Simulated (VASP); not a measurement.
A cell of EuO (rock salt) near the equilibrium that the frozen-4f potential used here gives, which is clearly smaller than the measured cell:

```
CELL_PARAMETERS angstrom
      0.00000     2.46769     2.46769
      2.46769     0.00000     2.46769
      2.46769     2.46769     0.00000
ATOMIC_POSITIONS crystal
  Eu 0.00000 0.00000 0.00000
  O  0.50000 0.50000 0.50000
```

Computed with r2SCAN meta-GGA, VASP's PBE PAW potentials (set 64) (plane waves; VASP).

The 4f electrons are frozen in the core of the lanthanide potential, so 4f levels, which can set the real gap, and their magnetism are missing.

| run | ΔE (meV/atom) | σxx | σyy | σzz | largest shear component, with its sign (GPa) | largest force (eV/Å) | gap (eV) |
|---|---|---|---|---|---|---|---|
| as it is | 0.0 | -0.21 | -0.21 | -0.21 | 0.00 | 0.000 | 3.14 |
| after one change | 1.0 | -0.21 | -0.21 | -0.24 | 1.14 | 0.000 | 3.12 |
Stress is in GPa, positive when the cell is compressed; gaps are those on the k-mesh, and 0.00 means metallic.

**Question.** Name the change that produced these shifts.
(A) uniaxial strain of +4.0 % along x
(B) shear strain γ_xy = -2.0 %
(C) isotropic strain of -0.5 %
(D) uniaxial strain of -1.0 % along y

**Answer.** B, shear strain γ_xy = -2.0 %

The compound is EuO in the rock salt structure.
